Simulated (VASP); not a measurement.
OSZICAR of a VASP run on Cu$_{3}$Au (L1_2):

File OSZICAR:
```
       N       E                     dE             d eps       ncg     rms          rms(c)
DAV:   1     0.406130572663E+03    0.40613E+03   -0.24729E+04  1836   0.337E+03
DAV:   2     0.336130682408E+02   -0.37252E+03   -0.36235E+03  1832   0.571E+02
DAV:   3    -0.214625417524E+02   -0.55076E+02   -0.53277E+02  1934   0.268E+02
DAV:   4    -0.237847879544E+02   -0.23222E+01   -0.22934E+01  2036   0.631E+01
DAV:   5    -0.238585328070E+02   -0.73745E-01   -0.73445E-01  2296   0.107E+01    0.130E+01
DAV:   6    -0.367831907525E+02   -0.12925E+02   -0.31157E+01  1844   0.694E+01    0.597E+00
DAV:   7    -0.382064777208E+02   -0.14233E+01   -0.73014E+00  2794   0.516E+01    0.535E+00
DAV:   8    -0.388140859972E+02   -0.60761E+00   -0.14051E+00  2142   0.319E+01    0.261E+00
DAV:   9    -0.386784250694E+02    0.13566E+00   -0.23490E-01  2172   0.629E+00    0.200E+00
DAV:  10    -0.386088222516E+02    0.69603E-01   -0.55622E-01  2764   0.133E+01    0.737E-01
DAV:  11    -0.386043884938E+02    0.44338E-02   -0.79838E-02  2248   0.587E+00    0.175E-01
DAV:  12    -0.386059531792E+02   -0.15647E-02   -0.10186E-02  2040   0.211E+00    0.134E-01
DAV:  13    -0.386059266381E+02    0.26541E-04   -0.40174E-04  2492   0.482E-01    0.808E-02
DAV:  14    -0.386057459155E+02    0.18072E-03   -0.43808E-04  2750   0.277E-01    0.328E-02
DAV:  15    -0.386058256285E+02   -0.79713E-04   -0.65559E-05  2580   0.150E-01    0.130E-02
DAV:  16    -0.386058209199E+02    0.47086E-05   -0.13169E-05  2286   0.706E-02    0.547E-03
DAV:  17    -0.386058217336E+02   -0.81366E-06   -0.13251E-06  2384   0.184E-02    0.367E-03
DAV:  18    -0.386058197002E+02    0.20333E-05   -0.17803E-06  1922   0.317E-02    0.650E-04
DAV:  19    -0.386058204524E+02   -0.75217E-06   -0.10038E-07  1000   0.781E-03    0.496E-04
DAV:  20    -0.386058203728E+02    0.79645E-07   -0.72860E-08   994   0.542E-03
   1 F= -.38605820E+02 E0= -.38605820E+02  d E =0.000000E+00
       N       E                     dE             ncg
       N       E                     dE             ncg
```

Which electronic solver shows in the log?

It is blocked Davidson (ALGO = Normal, or the opening steps of other solvers). The INCAR had ALGO = Normal.

Can the final energy be trusted as converged?

The run converged. It stopped with EDIFF = 1E-7, NELM = 100 (TPSS meta-GGA, plane waves, VASP's PBE PAW potentials (set 64)).

The compound is Cu3Au in the L1_2 structure. It was relaxed first.
